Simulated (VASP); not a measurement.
The cell holds one Pt₃Ti (L1_2) (100) slab, with vacuum along c, ions free to move until forces fall under 0.03 eV/Å, no reconstruction beyond this cell, dipole correction on.

Here is the system:

```
CELL_PARAMETERS angstrom
      3.94637     0.00000     0.00000
      0.00000     3.94637     0.00000
      0.00000     0.00000    26.94001
ATOMIC_POSITIONS crystal
  Ti 0.00000 0.00000 0.31904
  Ti 0.00000 0.00000 0.46580
  Ti 0.00000 0.00000 0.61566
  Pt 0.50000 0.50000 0.31770
  Pt 0.00000 0.50000 0.38924
  Pt 0.50000 0.00000 0.38924
  Pt 0.50000 0.50000 0.46290
  Pt 0.00000 0.50000 0.53573
  Pt 0.50000 0.00000 0.53573
  Pt 0.50000 0.50000 0.60923
  Pt 0.00000 0.50000 0.67986
  Pt 0.50000 0.00000 0.67986
```

Calculation: PBE GGA, VASP's PBE PAW potentials (set 64) (plane waves; VASP 6.6.1). Run with 400 eV cut-off, 7×7×1 Γ-centred mesh, first-order Methfessel-Paxton smearing of 0.10 eV, potentials Ti_sv Pt.

Slab and bulk use different k-meshes, so the surface energy is good to a few per cent at best. Unless said otherwise, spin-orbit coupling is left out, though it shifts the bands of the heavy elements here.

### Question
Predict its surface energy (mean of the two faces), work function, band gap (on the k-mesh).

### Answer

```yaml
surface energy (mean of the two faces): 2.12 J/m^2
work_function: 4.99 eV at the top face and 4.77 eV at the bottom face
band gap (on the k-mesh): none (metal, semimetal or under 0.01 eV)
```

The cell is a thin slab with vacuum, built from Pt3Ti (L1_2): (100) face.
